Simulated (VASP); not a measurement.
# Si64Au (a cell with a defect) in VASP: settings compared

The runs below take Si64Au (a cell with a defect) through single point, with LDA, PBE.

All numbers are computed with VASP 6.6.1; they aren't measurements. Logs are shortened: lines on timing, memory, paths and dates and some standing lists are left out, and cuts for length are marked.

## Step 1: The cell of the first run

The cell holds a defect, 65 atoms: a = 10.866 Å, b = 10.866 Å, c = 10.866 Å, α = 90.00°, β = 90.00°, γ = 90.00°.

## Step 2: Single point, LDA

File INCAR:

```
PREC = Accurate
ENCUT = 400
EDIFF = 1E-6
ISMEAR = -1
SIGMA = 0.05
LREAL = Auto
LASPH = True
NELM = 120
ALGO = Normal
ISIF = 2
LWAVE = False
LCHARG = False
NBANDS = 172
NELECT = 266.0
ISYM = 0
GGA_COMPAT = False
```

File KPOINTS:

```
Automatic mesh
0
Gamma
  1 1 1
  0.25 0.25 0.25
```

File POSCAR:

```
Si64Au
1.0
   10.8655790000      0.0000000000      0.0000000000
    0.0000000000     10.8655790000      0.0000000000
    0.0000000000      0.0000000000     10.8655790000
Si Au
64 1
Direct
    0.0000900000      0.9993900000      0.9980300000
    0.0005600000      0.9995900000      0.4974800000
    0.9994700000      0.4989300000      0.9974100000
    0.0009500000      0.5002300000      0.4991100000
    0.4995400000      0.9995800000      0.9985000000
    0.5017100000      0.9984000000      0.4996500000
    0.5011600000      0.5002200000      0.9989000000
    0.5133300000      0.5103600000      0.5112800000
    0.1250900000      0.1239100000      0.1230300000
    0.1211800000      0.1228700000      0.6270000000
    0.1184600000      0.6332700000      0.1163800000
    0.1257500000      0.6248800000      0.6240300000
    0.6290900000      0.1228600000      0.1190900000
    0.6261600000      0.1242200000      0.6241000000
    0.6261000000      0.6248800000      0.1236900000
    0.6350700000      0.6367300000      0.6329900000
    0.2487300000      0.2479400000      0.9971900000
    0.2462100000      0.2437500000      0.5016100000
    0.2514500000      0.7522200000      0.9959800000
    0.2495900000      0.7505400000      0.5001900000
    0.7517000000      0.2512700000      0.9970500000
    0.7518600000      0.2484200000      0.5003400000
    0.7507200000      0.7500000000      0.9992000000
    0.7541300000      0.7531000000      0.4971400000
    0.3729600000      0.3752600000      0.1194000000
    0.3785900000      0.3761300000      0.6284400000
    0.3758400000      0.8745700000      0.1238000000
    0.3754100000      0.8754300000      0.6241400000
    0.8754500000      0.3752400000      0.1239200000
    0.8757500000      0.3758300000      0.6237200000
    0.8745400000      0.8763600000      0.1239200000
    0.8773900000      0.8763000000      0.6246900000
    0.2491400000      0.9981400000      0.2470700000
    0.2508400000      0.0006300000      0.7482900000
    0.2403000000      0.5081800000      0.2382500000
    0.2502400000      0.5007000000      0.7489800000
    0.7503600000      0.0006300000      0.2487800000
    0.7510000000      0.9999300000      0.7489500000
    0.7510400000      0.5007000000      0.2481900000
    0.7525700000      0.5002900000      0.7505100000
    0.3755000000      0.1194000000      0.3734200000
    0.3758000000      0.1249200000      0.8736100000
    0.3770200000      0.6306300000      0.3749600000
    0.3759000000      0.6244900000      0.8742400000
    0.8756700000      0.1249200000      0.3737400000
    0.8758900000      0.1251400000      0.8738100000
    0.8763100000      0.6244900000      0.3738300000
    0.8765500000      0.6262400000      0.8744900000
    0.9992500000      0.2479400000      0.2466700000
    0.9991300000      0.2512700000      0.7496300000
    0.9980600000      0.7522100000      0.2493800000
    0.0012600000      0.7500000000      0.7486700000
    0.5037000000      0.2437200000      0.2441300000
    0.5023900000      0.2484200000      0.7498000000
    0.5022500000      0.7505400000      0.2475300000
    0.4992100000      0.7530900000      0.7520600000
    0.1214600000      0.3752700000      0.3709000000
    0.1259800000      0.3752400000      0.8733900000
    0.1258600000      0.8745700000      0.3737900000
    0.1259900000      0.8763700000      0.8724700000
    0.6305000000      0.3761200000      0.3765300000
    0.6257800000      0.3758300000      0.8736900000
    0.6261900000      0.8754300000      0.3733400000
    0.6267400000      0.8763000000      0.8753300000
    0.3782400000      0.3903700000      0.3761200000
```

Potentials or basis: VASP PAW LDA potentials, release 64 (Si, Au).

Started as:

```console
> cat potpaw_LDA.64/Si/POTCAR potpaw_LDA.64/Au/POTCAR > POTCAR
> mpirun -np 1 vasp_std > vasp.out
```

OUTCAR:

```text
PREC = Accurate
   ENCUT = 400
   EDIFF = 1E-6
   ISMEAR = -1
   LREAL = Auto
   LASPH = True
   NELM = 120
   ISIF = 2
   NELECT = 266.0
   ISYM = 0

 ion  position               nearest neighbor table
   1  0.000  0.999  0.998-  46 2.35  31 2.35  60 2.35   9 2.35
   2  0.001  1.000  0.497-  10 2.34  32 2.34  45 2.35  59 2.35
   3  0.999  0.499  0.997-  11 2.34  48 2.34  58 2.35  29 2.35
   4  0.001  0.500  0.499-  57 2.34  47 2.35  30 2.35  12 2.35
   5  0.500  1.000  0.998-  13 2.34  64 2.34  42 2.35  27 2.35
   6  0.502  0.998  0.500-  41 2.34  28 2.34  63 2.34  14 2.35
   7  0.501  0.500  0.999-  25 2.34  44 2.35  62 2.35  15 2.35
   8  0.513  0.510  0.511-  16 2.32  26 2.43  61 2.43  65 2.45  43 2.47
   9  0.125  0.124  0.123-  17 2.34  49 2.34  33 2.35   1 2.35
  10  0.121  0.123  0.627-  18 2.33  50 2.34  34 2.34   2 2.34
  11  0.118  0.633  0.116-  35 2.31  19 2.34  51 2.34   3 2.34
  12  0.126  0.625  0.624-  20 2.34  36 2.34  52 2.35   4 2.35
  13  0.629  0.123  0.119-  53 2.33  21 2.34  37 2.34   5 2.34
  14  0.626  0.124  0.624-  22 2.34  54 2.34  38 2.35   6 2.35
  15  0.626  0.625  0.124-  55 2.34  39 2.34  23 2.35   7 2.35
  16  0.635  0.637  0.633-   8 2.32  24 2.33  56 2.33  40 2.34
  17  0.249  0.248  0.997-   9 2.34  42 2.34  25 2.35  58 2.35
[... 32 lines left out ...]
  50  0.999  0.251  0.750-  10 2.34  46 2.34  30 2.35  58 2.35
  51  0.998  0.752  0.249-  11 2.34  31 2.34  47 2.35  59 2.35
  52  0.001  0.750  0.749-  32 2.35  12 2.35  48 2.35  60 2.35
  53  0.504  0.244  0.244-  13 2.33  41 2.40  25 2.43  61 2.46  65 2.54
  54  0.502  0.248  0.750-  26 2.34  14 2.34  42 2.35  62 2.35
  55  0.502  0.751  0.248-  43 2.34  15 2.34  27 2.35  63 2.35
  56  0.499  0.753  0.752-  16 2.33  64 2.35  28 2.35  44 2.35
  57  0.121  0.375  0.371-   4 2.34  49 2.35  35 2.41  18 2.43  65 2.80
  58  0.126  0.375  0.873-  17 2.35  36 2.35   3 2.35  50 2.35
  59  0.126  0.875  0.374-  33 2.34   2 2.35  20 2.35  51 2.35
  60  0.126  0.876  0.872-  19 2.34  34 2.34   1 2.35  52 2.35
  61  0.630  0.376  0.377-  22 2.34  39 2.34   8 2.43  53 2.46  65 2.75
  62  0.626  0.376  0.874-  21 2.35   7 2.35  40 2.35  54 2.35
  63  0.626  0.875  0.373-   6 2.34  37 2.35  24 2.35  55 2.35
  64  0.627  0.876  0.875-   5 2.34  56 2.35  23 2.35  38 2.35
  65  0.378  0.390  0.376-   8 2.45  35 2.48  53 2.54  18 2.54  43 2.61  61 2.75  26 2.75  25 2.79
                            57 2.80  41 2.94

IMPORTANT INFORMATION: All symmetrisations will be switched off!
NOSYMM: (Re-)initialisation of all symmetry stuff for point group C_1.

----------------------------------------------------------------------------------------

                                     Primitive cell

  volume of cell :    1282.7990

  direct lattice vectors                    reciprocal lattice vectors
    10.865579000  0.000000000  0.000000000     0.092033752  0.000000000  0.000000000
     0.000000000 10.865579000  0.000000000     0.000000000  0.092033752  0.000000000
[... 204 lines left out ...]
   EFERMI =   0.00;   METHOD = LEGACY
   ISMEAR =    -1;   SIGMA  =   0.05  broadening in eV -4-tet -1-fermi 0-gaus
   EFERMI_NEDOS =   21; number of points for ismear=-14 and -15
   IALGO  =     38    algorithm
   IMIX   =      4    mixing-type and parameters
     AMIX     =   0.40;   BMIX     =  1.00
     AMIX_MAG =   1.60;   BMIX_MAG =  1.00
  volume/ion in A,a.u.               =      19.74       133.18
  Fermi-wavevector in a.u.,A,eV,Ry     =   0.968982  1.831111 12.774873  0.938927
  Thomas-Fermi vector in A             =   2.098997
   LORBIT       =      0    0 simple, 1 ext, 2 COOP (PROOUT), +10 PAW based schemes
   GGA     = CA    functional components
   LHFCALC =     F    Hartree Fock is set to
   AEXX    =    0.0000 exact exchange contribution
   IVDW    =     0    specifies the selected vdW correction
   LEPSILON=     F    determine dielectric tensor
   LRPA    =     F    only Hartree local field effects (RPA)
 non-spin polarized calculation
  energy-cutoff  :      400.00
  volume of cell :     1282.80
 maximum number of plane-waves:     23294
 NGX is ok and might be reduce to    70
   NGX = 35   NGY = 35   NGZ = 35

 number of electron     265.9999982 magnetization

 Free energy of the ion-electron system (eV)
  ---------------------------------------------------
  ext. energy  EPLUGINS =         0.00000000
  ---------------------------------------------------
  free energy    TOTEN  =      -389.73677611 eV

  energy without entropy =     -389.73407108  energy(sigma->0) =     -389.73542360

 E-fermi :   6.0378     XC(G=0):  -9.6825

 val. band max:        5.7161552625   @ k =  -0.2500  -0.2500   0.2500
 cond. band min:       6.3444167128   @ k =  -0.2500  -0.2500   0.2500
 fundamental gap:      0.6282614503
 Fermi energy:         6.0377564081

 k-point     1 :       0.2500    0.2500    0.2500
  band No.  band energies     occupation
      1      -5.9577      2.00000
      2      -5.5056      2.00000
      3      -5.3043      2.00000
      4      -5.2982      2.00000
      5      -4.9128      2.00000
      6      -4.7985      2.00000
[... 581 lines left out ...]
    144       7.7051      0.00000
    145       7.8022      0.00000
 [bands above 145 left out]

------------------------ aborting loop because EDIFF is reached ----------------------------------------

  FORCE on cell =-STRESS in cart. coord.  units (eV):
  Direction    XX          YY          ZZ          XY          YZ          ZX
  --------------------------------------------------------------------------------------
  -------------------------------------------------------------------------------------
  Total      -15.0373433    -14.7910381    -15.0304370     -0.4268280     -0.4321384      0.4154803
  in kB      -18.7811887    -18.4735609    -18.7725629     -0.5330953     -0.5397279      0.5189223
  external PRESSURE =     -18.6757708 kB  Pullay stress =       0.0000000 kB

 VOLUME and BASIS-vectors are now :
 -----------------------------------------------------------------------------
  energy-cutoff  :      400.00
  volume of cell :     1282.80
      direct lattice vectors                 reciprocal lattice vectors
    10.865579000  0.000000000  0.000000000     0.092033752  0.000000000  0.000000000
     0.000000000 10.865579000  0.000000000     0.000000000  0.092033752  0.000000000
     0.000000000  0.000000000 10.865579000     0.000000000  0.000000000  0.092033752

 POSITION                                       TOTAL-FORCE (eV/Angst)
 -----------------------------------------------------------------------------------
      0.00098     10.85895     10.84417         0.032124      0.028951      0.031823
      0.00608     10.86112      5.40541         0.013476      0.024377      0.042377
     10.85982      5.42116     10.83744         0.011643      0.045847      0.011454
      0.01032      5.43529      5.42312         0.004644      0.027662      0.028430
      5.42779     10.86102     10.84928         0.042394      0.026517      0.013847
      5.45137     10.84819      5.42899         0.030027      0.026504      0.030435
[... 57 lines left out ...]
      6.80989      9.52151      9.51097        -0.066819     -0.017789     -0.016676
      4.10980      4.24160      4.08676        -0.018289     -0.060896     -0.019532
 -----------------------------------------------------------------------------------
    total drift:                               -0.018663     -0.001930      0.010434

  FREE ENERGIE OF THE ION-ELECTRON SYSTEM (eV)
  ---------------------------------------------------
  free  energy   TOTEN  =      -389.7367761140 eV

  energy  without entropy=     -389.7340710772  energy(sigma->0) =     -389.73542360
```

It took 26 min on 1 thread of Intel Xeon 8259CL, shared host; peak memory 0.73 GiB.

Results:

- Free energy: -389.7368 eV
- Largest force: 0.169 eV/Å

Forces in eV/Å, atoms in the order of the input:
```
Si   0.032  0.029  0.032
Si   0.013  0.024  0.042
Si   0.012  0.046  0.011
Si   0.005  0.028  0.028
Si   0.042  0.027  0.014
Si   0.030  0.027  0.030
Si   0.029  0.029  0.005
Si   0.015  0.012  0.013
Si  -0.030 -0.030 -0.030
Si  -0.016 -0.031  0.027
Si  -0.003  0.023 -0.005
Si  -0.024 -0.021 -0.021
Si   0.026 -0.031 -0.016
Si  -0.021 -0.024 -0.019
Si  -0.024 -0.022 -0.022
Si  -0.088 -0.115 -0.088
Si   0.032  0.037  0.020
Si   0.091  0.124  0.006
Si   0.029  0.014  0.034
Si   0.012  0.010  0.018
Si   0.017  0.037  0.035
Si   0.018  0.017  0.021
Si   0.025  0.032  0.024
Si   0.034  0.042  0.052
Si  -0.009 -0.046 -0.019
Si  -0.041 -0.044 -0.062
Si  -0.019 -0.017 -0.030
Si  -0.018 -0.023 -0.027
Si  -0.020 -0.030 -0.031
Si  -0.027 -0.025 -0.022
Si  -0.023 -0.034 -0.060
Si  -0.016 -0.016 -0.067
Si   0.031  0.016  0.033
Si   0.036  0.023  0.022
Si   0.085 -0.018  0.084
Si   0.014  0.013  0.019
Si   0.022  0.021  0.036
Si   0.029  0.031  0.029
Si   0.019  0.013  0.014
Si   0.039  0.044  0.039
Si  -0.032 -0.014 -0.033
Si  -0.027 -0.023 -0.027
Si  -0.038 -0.010 -0.037
Si  -0.018 -0.017 -0.029
Si  -0.028 -0.022 -0.025
Si  -0.036 -0.045 -0.034
Si  -0.031 -0.016 -0.016
Si  -0.028 -0.064 -0.027
Si   0.022  0.037  0.031
Si   0.037  0.035  0.016
Si   0.035  0.015  0.029
Si   0.024  0.031  0.024
Si   0.006  0.125  0.089
Si   0.023  0.017  0.017
Si   0.018  0.008  0.010
Si   0.054  0.042  0.033
Si  -0.019 -0.046 -0.009
Si  -0.033 -0.030 -0.018
Si  -0.031 -0.016 -0.019
Si  -0.062 -0.033 -0.024
Si  -0.060 -0.042 -0.042
Si  -0.024 -0.025 -0.027
Si  -0.026 -0.022 -0.016
Si  -0.067 -0.018 -0.017
Au  -0.018 -0.061 -0.020
```

Caveat: the cell carries a net charge on a neutralising background, which shifts energy and pressure; the cell is charged against a uniform background, so pressure and absolute levels hang on convention; spin-orbit coupling is left out, which moves the levels of the heavy elements.

(Part 1 of 2 ends here.)
